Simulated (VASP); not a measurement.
# Cd4Te3Se in VASP: notebook, part 2 of 2

VASP 6.6.1. Earlier steps stand in the parts before.

**4. Single point, PBE**

This run uses another cell than the first one, of 34.91 Å³/atom.

The input, INCAR:

```
SYSTEM = Cd4Te3Se
ALGO     = Normal         ! electronic algorithm
EDIFF    = 1E-6           ! SCF threshold, eV
ENCUT    = 500            ! plane-wave cutoff, eV
GGA      = PE             ! functional
GGA_COMPAT= .FALSE.      
ISIF     = 2              ! what is computed and relaxed
ISMEAR   = 0              ! smearing method
LASPH    = .TRUE.         ! aspherical terms in the spheres
LCHARG   = .FALSE.        ! write CHGCAR
LREAL    = .FALSE.        ! projectors in reciprocal space
LWAVE    = .FALSE.        ! write WAVECAR
NBANDS   = 46             ! bands
NELM     = 120            ! most SCF steps
PREC     = Accurate       ! precision mode
SIGMA    = 0.1            ! smearing width, eV
```

The input, KPOINTS:

```
k-points
0
G
  3 3 1
  0 0 0
```

The input, POSCAR:

```
Cd4Te3Se
1.0
    4.6468388878     -0.0007684271     -0.0005841090
   -2.3240686334      4.0239423092      0.0005946271
   -0.0005249667      0.0013180006     14.9352765687
Cd Te Se
4 3 1
Direct
    0.6666979004      0.3323770706      0.2391144688
    0.6673567076      0.3340168420      0.7535960611
    0.3331967936      0.6674688940      0.4963834090
    0.3327839428      0.6660356669      0.0109525803
    0.6664774969      0.3341093614      0.4301826130
    0.6661324070      0.3328701240      0.9442507925
    0.3340094352      0.6673203311      0.6871343729
    0.3333453165      0.6658017100      0.1901047025
```

Potentials or basis: VASP PAW PBE potentials, release 64 (Cd, Te, Se).

Launch:

```console
> cat potpaw_PBE.64/Cd/POTCAR potpaw_PBE.64/Te/POTCAR potpaw_PBE.64/Se/POTCAR > POTCAR
> mpirun -np 1 vasp_std > vasp.out
```

OUTCAR:

```text
SYSTEM = Cd4Te3Se
   EDIFF = 1E-6
   ENCUT = 500
   GGA = PE
   ISIF = 2
   ISMEAR = 0
   LASPH = .TRUE.
   LREAL = .FALSE.
   NELM = 120
   PREC = Accurate

 ion  position               nearest neighbor table
   1  0.667  0.332  0.239-   8 2.78   8 2.78   8 2.78   5 2.85
   2  0.667  0.334  0.754-   6 2.85   7 2.86   7 2.86   7 2.86
   3  0.333  0.667  0.496-   7 2.85   5 2.86   5 2.86   5 2.86
   4  0.333  0.666  0.011-   8 2.68   6 2.86   6 2.86   6 2.86
   5  0.666  0.334  0.430-   1 2.85   3 2.86   3 2.86   3 2.86
   6  0.666  0.333  0.944-   2 2.85   4 2.86   4 2.86   4 2.86
   7  0.334  0.667  0.687-   3 2.85   2 2.86   2 2.86   2 2.86
   8  0.333  0.666  0.190-   4 2.68   1 2.78   1 2.78   1 2.78

  LATTYP: Found a triclinic cell.
 ALAT       =     4.6468389880
 B/A-ratio  =     0.9997238822
 C/A-ratio  =     3.6508053289
 COS(alpha) =     0.0000500665
 COS(beta)  =     0.4108041197
 COS(gamma) =     0.4998551201

  Lattice vectors:

 A1 = (   4.6468388878,  -0.0007684271,  -0.0005841090)
[... 192 lines left out ...]
 cond. band min:       1.9013253254   @ k =   0.0000   0.0000   0.0000
 fundamental gap:      0.3154330854
 Fermi energy:         1.7528762052

 k-point     1 :       0.0000    0.0000    0.0000
  band No.  band energies     occupation
      1     -10.7045      2.00000
      2      -9.2056      2.00000
      3      -9.0759      2.00000
      4      -8.9592      2.00000
      5      -6.5620      2.00000
      6      -6.5578      2.00000
[... 234 lines left out ...]
     45       6.8980      0.00000
     46       7.6952      0.00000

------------------------ aborting loop because EDIFF is reached ----------------------------------------

  FORCE on cell =-STRESS in cart. coord.  units (eV):
  Direction    XX          YY          ZZ          XY          YZ          ZX
  --------------------------------------------------------------------------------------
  -------------------------------------------------------------------------------------
  Total        0.2308192      0.2352610      0.2519468      0.0031204     -0.0022252      0.0019359
  in kB        1.3243454      1.3498309      1.4455674      0.0179036     -0.0127676      0.0111076
  external PRESSURE =       1.3732479 kB  Pullay stress =       0.0000000 kB

 VOLUME and BASIS-vectors are now :
 -----------------------------------------------------------------------------
  energy-cutoff  :      500.00
  volume of cell :      279.24
      direct lattice vectors                 reciprocal lattice vectors
     4.646838888 -0.000768427 -0.000584109     0.215220613  0.124302845 -0.000003405
    -2.324068633  4.023942309  0.000594627     0.000041097  0.248536248 -0.000021931
    -0.000524967  0.001318001 14.935276569     0.000008416 -0.000005034  0.066955574

 POSITION                                       TOTAL-FORCE (eV/Angst)
 -----------------------------------------------------------------------------------
      2.32545      1.33727      3.57105        -0.000945      0.001228      0.000397
      2.32443      1.34454     11.25497        -0.000396     -0.000574      0.001310
     -0.00319      2.68625      7.41383         0.000655     -0.000993      0.001808
     -0.00152      2.67985      0.16378         0.000403      0.000936     -0.009822
      2.32029      1.34449      6.42471         0.000611     -0.000494     -0.001886
      2.32130      1.34018     14.10246         0.000338      0.000094     -0.002467
      0.00083      2.68591     10.26274        -0.000391     -0.000883     -0.003656
      0.00153      2.67914      2.83947        -0.000276      0.000687      0.014316
 -----------------------------------------------------------------------------------
    total drift:                               -0.000076      0.000180     -0.000665

  FREE ENERGIE OF THE ION-ELECTRON SYSTEM (eV)
  ---------------------------------------------------
  free  energy   TOTEN  =       -19.3720848081 eV

  energy  without entropy=      -19.3706328672  energy(sigma->0) =      -19.37135884
```

It took 1.7 min on 1 thread of Intel Xeon 8259CL, shared host; peak memory 0.38 GiB.

Results:

```yaml
Free_energy: -19.3721 eV
Pressure: 0.1 GPa
Largest_force: 0.014 eV/Å
Band_gap_on_the_k_mesh: 0.32 eV
```

Forces in eV/Å, atoms in the order of the input:
```
Cd  -0.001  0.001  0.000
Cd   0.000 -0.001  0.001
Cd   0.001 -0.001  0.002
Cd   0.000  0.001 -0.010
Te   0.001  0.000 -0.002
Te   0.000  0.000 -0.002
Te   0.000 -0.001 -0.004
Se   0.000  0.001  0.014
```

Levels at points of the mesh, in eV from the valence-band top:
| k point | band 33 | band 34 | band 35 | band 36 | band 37 | band 38 | band 39 | band 40 |
| --- | --- | --- | --- | --- | --- | --- | --- | --- |
| (0.00, 0.00, 0.00) | -0.31 | -0.16 | 0.00 | 0.00 | 0.32 | 1.49 | 1.88 | 2.06 |

Caveat: the k points lie up to 0.52 Å⁻¹ apart; semilocal functionals underestimate gaps, and a narrow one can read as zero; spin-orbit coupling is left out, which moves the levels of the heavy elements.

**5. Single point, PBE**

The input, INCAR:

```
PREC = Accurate
ENCUT = 500
EDIFF = 1E-6
ISMEAR = 0
SIGMA = 0.1
LREAL = False
LASPH = True
NELM = 120
ALGO = Normal
ISIF = 2
LWAVE = False
LCHARG = False
GGA = PE
NBANDS = 46
GGA_COMPAT = False
```

The input, KPOINTS:

```
Automatic mesh
0
Gamma
  6 6 1
```

The input, POSCAR:

```
Cd4Te3Se
1.0
    4.6045501000      0.0000000000      0.0000000000
   -2.3022751000      3.9876574000      0.0000000000
    0.0000000000      0.0000000000     15.0715027000
Cd Te Se
4 3 1
Direct
    0.6666667000      0.3333333000      0.2393290000
    0.6666667000      0.3333333000      0.7540460000
    0.3333333000      0.6666667000      0.4969090000
    0.3333333000      0.6666667000      0.0110850000
    0.6666667000      0.3333333000      0.4299830000
    0.6666667000      0.3333333000      0.9439990000
    0.3333333000      0.6666667000      0.6869510000
    0.3333333000      0.6666667000      0.1894170000
```

Potentials or basis: VASP PAW PBE potentials, release 64 (Cd, Te, Se).

Launch:

```console
> cat potpaw_PBE.64/Cd/POTCAR potpaw_PBE.64/Te/POTCAR potpaw_PBE.64/Se/POTCAR > POTCAR
> mpirun -np 1 vasp_std > vasp.out
```

OUTCAR:

```text
PREC = Accurate
   ENCUT = 500
   EDIFF = 1E-6
   ISMEAR = 0
   LREAL = False
   LASPH = True
   NELM = 120
   ISIF = 2
   GGA = PE

 ion  position               nearest neighbor table
   1  0.667  0.333  0.239-   8 2.76   8 2.76   8 2.76   5 2.87
   2  0.667  0.333  0.754-   7 2.84   7 2.84   7 2.84   6 2.86
   3  0.333  0.667  0.497-   5 2.84   5 2.84   5 2.84   7 2.86
   4  0.333  0.667  0.011-   8 2.69   6 2.84   6 2.84   6 2.84
   5  0.667  0.333  0.430-   3 2.84   3 2.84   3 2.84   1 2.87
   6  0.667  0.333  0.944-   4 2.84   4 2.84   4 2.84   2 2.86
   7  0.333  0.667  0.687-   2 2.84   2 2.84   2 2.84   3 2.86
   8  0.333  0.667  0.189-   4 2.69   1 2.76   1 2.76   1 2.76

  LATTYP: Found a hexagonal cell.
 ALAT       =     4.6045501000
 C/A-ratio  =     3.2731759613

  Lattice vectors:

 A1 = (   4.6045501000,   0.0000000000,   0.0000000000)
 A2 = (  -2.3022751000,   3.9876574000,   0.0000000000)
 A3 = (   0.0000000000,   0.0000000000,  15.0715027000)

Analysis of symmetry for initial positions (statically):
=====================================================================
 Subroutine PRICEL returns:
 Original cell was already a primitive cell.

 Routine SETGRP: Setting up the symmetry group for a
 hexagonal supercell.

 Subroutine GETGRP returns: Found  6 space group operations
 (whereof  6 operations were pure point group operations)
 out of a pool of 24 trial point group operations.

The static configuration has the point symmetry C_3v.

Analysis of symmetry for dynamics (positions and initial velocities):
=====================================================================
 Subroutine PRICEL returns:
 Original cell was already a primitive cell.

 Routine SETGRP: Setting up the symmetry group for a
 hexagonal supercell.

 Subroutine GETGRP returns: Found  6 space group operations
 (whereof  6 operations were pure point group operations)
 out of a pool of 24 trial point group operations.

The dynamic configuration has the point symmetry C_3v.

 Subroutine INISYM returns: Found  6 space group operations
 (whereof  6 operations are pure point group operations),
 and found     1 'primitive' translations

----------------------------------------------------------------------------------------

                                     Primitive cell

  volume of cell :     276.7334

  direct lattice vectors                    reciprocal lattice vectors
     4.604550100  0.000000000  0.000000000     0.217176484  0.125386903  0.000000000
    -2.302275100  3.987657400  0.000000000     0.000000000  0.250773800  0.000000000
     0.000000000  0.000000000 15.071502700     0.000000000  0.000000000  0.066350385

  length of vectors
     4.604550100  4.604550160 15.071502700     0.250773803  0.250773800  0.066350385

  position of ions in fractional coordinates (direct lattice)
     0.666666700  0.333333300  0.239329000
     0.666666700  0.333333300  0.754046000
     0.333333300  0.666666700  0.496909000
     0.333333300  0.666666700  0.011085000
     0.666666700  0.333333300  0.429983000
     0.666666700  0.333333300  0.943999000
     0.333333300  0.666666700  0.686951000
[... 42 lines left out ...]
  0.166667  0.000000  0.000000      6.000000
  0.333333  0.000000  0.000000      6.000000
  0.500000  0.000000  0.000000      3.000000
  0.166667  0.166667  0.000000      6.000000
  0.333333  0.166667  0.000000     12.000000
  0.333333  0.333333  0.000000      2.000000
   k-points           NKPTS =      7   k-points in BZ     NKDIM =      7   number of bands    NBANDS=     46
   number of dos      NEDOS =    301   number of ions     NIONS =      8
   total plane-waves  NPLWV = 145152
   dimension x,y,z NGX =    36 NGY =   36 NGZ =  112
   dimension x,y,z NGXF=    72 NGYF=   72 NGZF=  224
   ions per type =               4   3   1
   NGX,Y,Z   is equivalent  to a cutoff of  13.00, 13.00, 12.35 a.u.
   NGXF,Y,Z  is equivalent  to a cutoff of  26.00, 26.00, 24.71 a.u.
 SYSTEM =  unknown system
   PREC   = accura    normal or accurate (medium, high low for compatibility)
   ISTART =      0    job   : 0-new  1-cont  2-samecut
   ICHARG =      2    charge: 1-file 2-atom 10-const
   ISPIN  =      1    spin polarized calculation?
   LNONCOLLINEAR =      F non collinear calculations
   LSORBIT =      F    spin-orbit coupling
   LASPH  =      T    aspherical Exc in radial PAW
   ENCUT  =  500.0 eV  36.75 Ry    6.06 a.u.   8.40  8.40 27.48*2*pi/ulx,y,z
   NELM   =    120;   NELMIN=  2; NELMDL= -5     # of ELM steps
   EDIFF  = 0.1E-05   stopping-criterion for ELM
   LREAL  =      F    real-space projection
   EDIFFG = 0.1E-04   stopping-criterion for IOM
   NSW    =      0    number of steps for IOM
   IBRION =     -1    ionic relax: 0-MD 1-quasi-New 2-CG
   NFREE  =      0    steps in history (QN), initial steepest desc. (CG)
   ISIF   =      2    stress and relaxation
   ISYM   =      2    0-nonsym 1-usesym 2-fastsym
   POTIM  = 0.5000    time-step for ionic-motion
   TEBEG  =    0.0;   TEEND  =   0.0 temperature during run
   PSTRESS=    0.0 pullay stress
   NELECT =      72.0000    total number of electrons
   NUPDOWN=      -1.0000    fix difference up-down
   EMIN   =  10.00;   EMAX   =-10.00  energy-range for DOS
   EFERMI =   0.00;   METHOD = LEGACY
   ISMEAR =     0;   SIGMA  =   0.10  broadening in eV -4-tet -1-fermi 0-gaus
   EFERMI_NEDOS =   21; number of points for ismear=-14 and -15
   IALGO  =     38    algorithm
   IMIX   =      4    mixing-type and parameters
     AMIX     =   0.40;   BMIX     =  1.00
     AMIX_MAG =   1.60;   BMIX_MAG =  1.00
  volume/ion in A,a.u.               =      34.59       233.44
  Fermi-wavevector in a.u.,A,eV,Ry     =   1.045118  1.974986 14.861244  1.092271
  Thomas-Fermi vector in A             =   2.179899
   LORBIT       =      0    0 simple, 1 ext, 2 COOP (PROOUT), +10 PAW based schemes
   GGA     = PE    functional components
   LHFCALC =     F    Hartree Fock is set to
   AEXX    =    0.0000 exact exchange contribution
   IVDW    =     0    specifies the selected vdW correction
   LEPSILON=     F    determine dielectric tensor
   LRPA    =     F    only Hartree local field effects (RPA)
 non-spin polarized calculation
 Gauss-broadening in eV      SIGMA  =   0.10
  energy-cutoff  :      500.00
  volume of cell :      276.73
 maximum number of plane-waves:      7069
 NGX is ok and might be reduce to    36
   NGX = 17   NGY = 17   NGZ = 55

 number of electron      72.0000024 magnetization

 Free energy of the ion-electron system (eV)
  ---------------------------------------------------
  ext. energy  EPLUGINS =         0.00000000
  ---------------------------------------------------
  free energy    TOTEN  =       -19.80397672 eV

  energy without entropy =      -19.80360006  energy(sigma->0) =      -19.80378839

 E-fermi :   1.8138     XC(G=0):  -8.3796

 val. band max:        1.6475023111   @ k =   0.0000   0.0000   0.0000
 cond. band min:       1.9610273151   @ k =   0.0000   0.0000   0.0000
 fundamental gap:      0.3135250041
 Fermi energy:         1.8138119423

 k-point     1 :       0.0000    0.0000    0.0000
  band No.  band energies     occupation
      1     -10.7508      2.00000
      2      -9.2176      2.00000
      3      -9.0914      2.00000
      4      -8.9740      2.00000
      5      -6.5244      2.00000
      6      -6.5244      2.00000
[... 332 lines left out ...]
     45       7.4001      0.00000
     46       7.8065      0.00000

------------------------ aborting loop because EDIFF is reached ----------------------------------------

  FORCE on cell =-STRESS in cart. coord.  units (eV):
  Direction    XX          YY          ZZ          XY          YZ          ZX
  --------------------------------------------------------------------------------------
  -------------------------------------------------------------------------------------
  Total        0.2176899      0.2176899      0.1414906     -0.0000000      0.0000000     -0.0000000
  in kB        1.2603387      1.2603387      0.8191748     -0.0000000      0.0000000     -0.0000000
  external PRESSURE =       1.1132841 kB  Pullay stress =       0.0000000 kB

 VOLUME and BASIS-vectors are now :
 -----------------------------------------------------------------------------
  energy-cutoff  :      500.00
  volume of cell :      276.73
      direct lattice vectors                 reciprocal lattice vectors
     4.604550100  0.000000000  0.000000000     0.217176484  0.125386903  0.000000000
    -2.302275100  3.987657400  0.000000000     0.000000000  0.250773800  0.000000000
     0.000000000  0.000000000 15.071502700     0.000000000  0.000000000  0.066350385

 POSITION                                       TOTAL-FORCE (eV/Angst)
 -----------------------------------------------------------------------------------
      2.30228      1.32922      3.60705         0.000000     -0.000000      0.015792
      2.30228      1.32922     11.36461         0.000000     -0.000000      0.005547
     -0.00000      2.65844      7.48917         0.000000      0.000000      0.009195
     -0.00000      2.65844      0.16707        -0.000000      0.000000     -0.010019
      2.30228      1.32922      6.48049         0.000000      0.000000     -0.016794
      2.30228      1.32922     14.22748        -0.000000      0.000000     -0.007765
     -0.00000      2.65844     10.35338         0.000000     -0.000000     -0.007021
     -0.00000      2.65844      2.85480        -0.000000      0.000000      0.011064
 -----------------------------------------------------------------------------------
    total drift:                                0.000024     -0.000014     -0.000328

  FREE ENERGIE OF THE ION-ELECTRON SYSTEM (eV)
  ---------------------------------------------------
  free  energy   TOTEN  =       -19.8039767194 eV

  energy  without entropy=      -19.8036000627  energy(sigma->0) =      -19.80378839
```

Wall time 1.9 min (1 thread of Intel Xeon 8259CL, shared host); peak memory 0.42 GiB.

What came out:

| Property | Result |
| --- | --- |
| Free energy | -19.8040 eV |
| Pressure | 0.1 GPa |
| Largest force | 0.017 eV/Å |
| Band gap on the k mesh | 0.31 eV |

Forces on the atoms (eV/Å):
```
Cd   0.000  0.000  0.016
Cd   0.000  0.000  0.006
Cd   0.000  0.000  0.009
Cd   0.000  0.000 -0.010
Te   0.000  0.000 -0.017
Te   0.000  0.000 -0.008
Te   0.000  0.000 -0.007
Se   0.000  0.000  0.011
```

Caveat: semilocal functionals underestimate gaps, and a narrow one can read as zero; spin-orbit coupling is left out, which moves the levels of the heavy elements.

**6. Overview**

| cell | k mesh | gap on the mesh (eV) | pressure (GPa) | largest force (eV/Å) |
| --- | --- | --- | --- | --- |
| a = 4.605, b = 4.605, c = 15.072 Å, angles 90.0, 90.0, 120.0°, 8 atoms, atomic positions A | 3 × 3 × 1 | 0.29 | 0.5 | 0.07 |
| a = 4.647, b = 4.647, c = 14.935 Å, angles 90.0, 90.0, 120.0°, 8 atoms, atomic positions B | 3 × 3 × 1 | 0.32 | 0.1 | 0.01 |
| a = 4.605, b = 4.605, c = 15.072 Å, angles 90.0, 90.0, 120.0°, 8 atoms, atomic positions A | 6 × 6 × 1 | 0.31 | 0.1 | 0.02 |

Alike in all rows: task single point; level PBE; potentials or basis VASP PAW PBE potentials, release 64 (Cd, Te, Se); no spin polarisation; cutoff (eV) 500; smearing gaussian 0.1 eV.

Caveats: some runs use coarse meshes; semilocal functionals underestimate gaps, and a narrow one can read as zero; spin-orbit coupling is left out, which moves the levels of the heavy elements.

Absolute energies hang on the potentials; compare differences alone.
